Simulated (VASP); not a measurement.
# LaP (P4/nmm) in VASP: relaxation of shape and atoms at fixed volume with PBEsol

Aim: the relaxation of shape and atoms at fixed volume of LaP with PBEsol.

All numbers are computed with VASP 6.6.1; they aren't measurements. Logs are shortened: lines on timing, memory, paths and dates and some standing lists are left out, and cuts for length are marked.

**1. The crystal as given**

It takes space group P4/nmm (No. 129, tetragonal). The conventional cell has a = 5.117 Å, b = 5.117 Å, c = 3.576 Å, α = 90.00°, β = 90.00°, γ = 90.00°. La (site symmetry 4mm) is surrounded by 4 P at 2.87 Å. P (site symmetry -4m2) has 4 La at 2.87 Å as nearest neighbours.

The cell comes from a database or a generator and needn't be the stable form of this composition.

**2. Relaxation of shape and atoms at fixed volume, PBEsol**

INCAR reads:

```
PREC = Accurate ; ENCUT = 600
EDIFF = 1E-7 ; ISMEAR = 0
SIGMA = 0.05 ; LREAL = False
LASPH = True ; NELM = 100
ALGO = Fast ; ISIF = 4
LWAVE = False ; LCHARG = False
GGA = PS ; IBRION = 2
NSW = 60 ; EDIFFG = -0.01
```

KPOINTS reads:

```
Automatic mesh
0
Gamma
  6 6 8
```

POSCAR reads:

```
LaP
1.0
    5.1168299246      0.0000000000      0.0000000000
    0.0000000000      5.1168299246      0.0000000000
    0.0000000000      0.0000000000      3.5758936709
La P
2 2
Direct
    0.5000000000      0.0000000000      0.3660917388
    0.0000000000      0.5000000000      0.6339082612
    0.0000000000      0.0000000000      0.0000000000
    0.5000000000      0.5000000000      0.0000000000
```

Potentials or basis: VASP PAW PBE potentials, release 64 (La, P).

Started as:

```console
$ cat potpaw_PBE.64/La/POTCAR potpaw_PBE.64/P/POTCAR > POTCAR
$ mpirun -np 1 vasp_std > vasp.out
```

OUTCAR:

```text
PREC = Accurate
   ENCUT = 600
   EDIFF = 1E-7
   ISMEAR = 0
   LREAL = False
   LASPH = True
   NELM = 100
   ISIF = 4
   GGA = PS
   IBRION = 2
   NSW = 60
   EDIFFG = -0.01

 ion  position               nearest neighbor table
   1  0.500  0.000  0.366-   3 2.87   4 2.87   4 2.87   3 2.87
   2  0.000  0.500  0.634-   3 2.87   4 2.87   3 2.87   4 2.87
   3  0.000  0.000  0.000-   1 2.87   2 2.87   2 2.87   1 2.87
   4  0.500  0.500  0.000-   1 2.87   2 2.87   1 2.87   2 2.87

  LATTYP: Found a simple tetragonal cell.
 ALAT       =     5.1168299246
 C/A-ratio  =     0.6988494290

  Lattice vectors:

 A1 = (   5.1168299246,   0.0000000000,   0.0000000000)
 A2 = (   0.0000000000,   5.1168299246,   0.0000000000)
 A3 = (   0.0000000000,   0.0000000000,   3.5758936709)

Analysis of symmetry for initial positions (statically):
=====================================================================
 Subroutine PRICEL returns:
 Original cell was already a primitive cell.

 Routine SETGRP: Setting up the symmetry group for a
 simple tetragonal supercell.

 Subroutine GETGRP returns: Found 16 space group operations
 (whereof  8 operations were pure point group operations)
 out of a pool of 16 trial point group operations.

The static configuration has the point symmetry D_2d.
 The point group associated with its full space group is D_4h.

Analysis of symmetry for dynamics (positions and initial velocities):
=====================================================================
 Subroutine PRICEL returns:
 Original cell was already a primitive cell.

 Routine SETGRP: Setting up the symmetry group for a
 simple tetragonal supercell.

 Subroutine GETGRP returns: Found 16 space group operations
 (whereof  8 operations were pure point group operations)
 out of a pool of 16 trial point group operations.

The dynamic configuration has the point symmetry D_2d.
 The point group associated with its full space group is D_4h.

 Subroutine INISYM returns: Found 16 space group operations
 (whereof  8 operations are pure point group operations),
 and found     1 'primitive' translations

----------------------------------------------------------------------------------------

                                     Primitive cell

  volume of cell :      93.6239

  direct lattice vectors                    reciprocal lattice vectors
     5.116829925  0.000000000  0.000000000     0.195433504  0.000000000  0.000000000
     0.000000000  5.116829925  0.000000000     0.000000000  0.195433504  0.000000000
     0.000000000  0.000000000  3.575893671     0.000000000  0.000000000  0.279650373

  length of vectors
     5.116829925  5.116829925  3.575893671     0.195433504  0.195433504  0.279650373

  position of ions in fractional coordinates (direct lattice)
     0.500000000  0.000000000  0.366091739
     0.000000000  0.500000000  0.633908261
     0.000000000  0.000000000  0.000000000
     0.500000000  0.500000000  0.000000000

  ion indices of the primitive-cell ions
   primitive index   ion index
                 1           1
                 2           2
                 3           3
                 4           4

----------------------------------------------------------------------------------------

 KPOINTS: Automatic mesh

Automatic generation of k-mesh.
 Grid dimensions read from file:
 generate k-points for:    6    6    8

 Generating k-lattice:

  Cartesian coordinates                     Fractional coordinates (reciprocal lattice)
     0.032572251  0.000000000  0.000000000     0.166666667  0.000000000  0.000000000
     0.000000000  0.032572251  0.000000000     0.000000000  0.166666667  0.000000000
     0.000000000  0.000000000  0.034956297     0.000000000  0.000000000  0.125000000

  Length of vectors
     0.032572251  0.032572251  0.034956297

  Shift w.r.t. Gamma in fractional coordinates (k-lattice)
     0.000000000  0.000000000  0.000000000

 Subroutine IBZKPT returns following result:
 ===========================================

 Found     50 irreducible k-points:

 Following reciprocal coordinates:
            Coordinates               Weight
  0.000000  0.000000  0.000000      1.000000
  0.166667  0.000000  0.000000      4.000000
  0.333333  0.000000  0.000000      4.000000
  0.500000  0.000000  0.000000      2.000000
  0.166667  0.166667  0.000000      4.000000
  0.333333  0.166667  0.000000      8.000000
[... 16 lines left out ...]
  0.333333  0.000000  0.250000      8.000000
  0.500000  0.000000  0.250000      4.000000
 [... further k-points ...]
   k-points           NKPTS =     50   k-points in BZ     NKDIM =     50   number of bands    NBANDS=     20
   number of dos      NEDOS =    301   number of ions     NIONS =      4
   total plane-waves  NPLWV =  52920
   dimension x,y,z NGX =    42 NGY =   42 NGZ =   30
   dimension x,y,z NGXF=    84 NGYF=   84 NGZF=   60
   ions per type =               2   2
   NGX,Y,Z   is equivalent  to a cutoff of  13.65, 13.65, 13.95 a.u.
   NGXF,Y,Z  is equivalent  to a cutoff of  27.29, 27.29, 27.89 a.u.
 SYSTEM =  unknown system
   PREC   = accura    normal or accurate (medium, high low for compatibility)
   ISTART =      0    job   : 0-new  1-cont  2-samecut
   ICHARG =      2    charge: 1-file 2-atom 10-const
   ISPIN  =      1    spin polarized calculation?
   LNONCOLLINEAR =      F non collinear calculations
   LSORBIT =      F    spin-orbit coupling
   LASPH  =      T    aspherical Exc in radial PAW
   ENCUT  =  600.0 eV  44.10 Ry    6.64 a.u.  10.22 10.22  7.14*2*pi/ulx,y,z
   NELM   =    100;   NELMIN=  2; NELMDL= -5     # of ELM steps
   EDIFF  = 0.1E-06   stopping-criterion for ELM
   LREAL  =      F    real-space projection
   EDIFFG = -.1E-01   stopping-criterion for IOM
   NSW    =     60    number of steps for IOM
   IBRION =      2    ionic relax: 0-MD 1-quasi-New 2-CG
   NFREE  =      1    steps in history (QN), initial steepest desc. (CG)
   ISIF   =      4    stress and relaxation
   ISYM   =      2    0-nonsym 1-usesym 2-fastsym
   POTIM  = 0.5000    time-step for ionic-motion
   TEBEG  =    0.0;   TEEND  =   0.0 temperature during run
   PSTRESS=    0.0 pullay stress
   NELECT =      32.0000    total number of electrons
   NUPDOWN=      -1.0000    fix difference up-down
   EMIN   =  10.00;   EMAX   =-10.00  energy-range for DOS
   EFERMI =   0.00;   METHOD = LEGACY
   ISMEAR =     0;   SIGMA  =   0.05  broadening in eV -4-tet -1-fermi 0-gaus
   EFERMI_NEDOS =   21; number of points for ismear=-14 and -15
   IALGO  =     68    algorithm
   IMIX   =      4    mixing-type and parameters
     AMIX     =   0.40;   BMIX     =  1.00
     AMIX_MAG =   1.60;   BMIX_MAG =  1.00
  volume/ion in A,a.u.               =      23.41       157.95
  Fermi-wavevector in a.u.,A,eV,Ry     =   1.144623  2.163025 17.825847  1.310163
  Thomas-Fermi vector in A             =   2.281315
   LORBIT       =      0    0 simple, 1 ext, 2 COOP (PROOUT), +10 PAW based schemes
   GGA     = PS    functional components
   LHFCALC =     F    Hartree Fock is set to
   AEXX    =    0.0000 exact exchange contribution
   IVDW    =     0    specifies the selected vdW correction
   LEPSILON=     F    determine dielectric tensor
   LRPA    =     F    only Hartree local field effects (RPA)
 conjugate gradient relaxation of ions
 non-spin polarized calculation
 RMM-DIIS sequential band-by-band and
 Gauss-broadening in eV      SIGMA  =   0.05
  energy-cutoff  :      600.00
  volume of cell :       93.62
 maximum number of plane-waves:      3176
 NGX is ok and might be reduce to    42
   NGX = 21   NGY = 21   NGZ = 15

--------------------------------------- Ionic step        1  -------------------------------------------

 number of electron      32.0000003 magnetization

 Free energy of the ion-electron system (eV)
  ---------------------------------------------------
  ext. energy  EPLUGINS =         0.00000000
  ---------------------------------------------------
  free energy    TOTEN  =       -27.41036188 eV

  energy without entropy =      -27.40947725  energy(sigma->0) =      -27.40991957

------------------------ aborting loop EDIFF was not reached (unconverged)  ----------------------------

  FORCE on cell =-STRESS in cart. coord.  units (eV):
  Direction    XX          YY          ZZ          XY          YZ          ZX
  --------------------------------------------------------------------------------------
  -------------------------------------------------------------------------------------
  Total        1.0704962      1.0704962      0.7656270      0.0000000     -0.0000000      0.0000000
  in kB       18.3193123     18.3193123     13.1021110      0.0000000     -0.0000000      0.0000000
  external PRESSURE =      16.5802452 kB  Pullay stress =       0.0000000 kB

 VOLUME and BASIS-vectors are now :
 -----------------------------------------------------------------------------
  energy-cutoff  :      600.00
  volume of cell :       93.62
      direct lattice vectors                 reciprocal lattice vectors
     5.116829925  0.000000000  0.000000000     0.195433504  0.000000000  0.000000000
     0.000000000  5.116829925  0.000000000     0.000000000  0.195433504  0.000000000
     0.000000000  0.000000000  3.575893671     0.000000000  0.000000000  0.279650373
[... 204 lines left out ...]
  energy  without entropy=      -27.4111942651  energy(sigma->0) =      -27.41179329

--------------------------------------- Ionic step        7  -------------------------------------------

 number of electron      32.0000003 magnetization

 Free energy of the ion-electron system (eV)
  ---------------------------------------------------
  ext. energy  EPLUGINS =         0.00000000
  ---------------------------------------------------
  free energy    TOTEN  =       -27.41268334 eV

  energy without entropy =      -27.41144927  energy(sigma->0) =      -27.41206630

 E-fermi :   8.7821     XC(G=0): -10.6009

 val. band max:        8.7666210476   @ k =   0.1667   0.1667   0.1250
 cond. band min:       8.7987050368   @ k =   0.1667   0.0000   0.0000
 fundamental gap:      0.0320839892
 Fermi energy:         8.7821285904

 k-point     1 :       0.0000    0.0000    0.0000
  band No.  band energies     occupation
      1     -23.5867      2.00000
      2     -23.4212      2.00000
      3      -7.7927      2.00000
      4      -7.7927      2.00000
      5      -7.0195      2.00000
      6      -7.0195      2.00000
[... 12 lines left out ...]
     19      10.6778      0.00000
[... 513 lines left out ...]
      4      -7.6527      2.00000
      5      -7.3249      2.00000
      6      -7.3249      2.00000
[... 12 lines left out ...]
     19      10.7137      0.00000
     20      10.7137      0.00000

 [... further k-points ...]

------------------------ aborting loop because EDIFF is reached ----------------------------------------

  FORCE on cell =-STRESS in cart. coord.  units (eV):
  Direction    XX          YY          ZZ          XY          YZ          ZX
  --------------------------------------------------------------------------------------
  -------------------------------------------------------------------------------------
  Total        0.7346797      0.7346797      0.7761410      0.0000000      0.0000000      0.0000000
  in kB       12.5725122     12.5725122     13.2820359      0.0000000      0.0000000      0.0000000
  external PRESSURE =      12.8090201 kB  Pullay stress =       0.0000000 kB
[... 19 lines left out ...]
  FREE ENERGIE OF THE ION-ELECTRON SYSTEM (eV)
  ---------------------------------------------------
  free  energy   TOTEN  =       -27.4126833371 eV

  energy  without entropy=      -27.4114492678  energy(sigma->0) =      -27.41206630

 reached required accuracy - stopping structural energy minimisation
```

Wall time 16 min (1 thread of AMD EPYC 9R45 (Zen 5), shared host); peak memory 0.3 GiB.

Results:

| Quantity | Value |
| --- | --- |
| Free energy | -27.4127 eV |
| Energy gained by relaxing | 0.6 meV/atom |
| Ionic steps | 7 |
| Pressure after relaxing | 1.3 GPa |
| Largest force after relaxing | 0.006 eV/Å |
| Band gap on the k mesh | none (metal or under the smearing width) |

Forces in eV/Å, atoms in the order of the input:
```
La   0.000  0.000  0.006
La   0.000  0.000 -0.006
P    0.000  0.000  0.000
P    0.000  0.000  0.000
```

The path:
```
step  energy change (eV)  largest force (eV/Å)  pressure (GPa)  volume (Å³)
   1              0.0000                0.0715            1.66        93.62
   2             -0.0011                0.0638            1.55        93.62
   3             -0.0015                0.0555            1.48        93.62
   4             -0.0016                0.0372            1.33        93.62
   5             -0.0017                0.0470            1.39        93.62
   6             -0.0020                0.0294            1.35        93.62
   7             -0.0023                0.0065            1.28        93.62
```

Final structure:
```xyz
4
Lattice="5.1294 0.0000 0.0000 0.0000 5.1294 0.0000 0.0000 0.0000 3.5584" Properties=species:S:1:pos:R:3 pbc="T T T"
La    2.5647    0.0000    1.3216
La    0.0000    2.5647    2.2369
P     0.0000    0.0000    0.0000
P     2.5647    2.5647    0.0000
```

Caveat: the PAW data sets were made with another functional, which shifts forces and pressure a little.
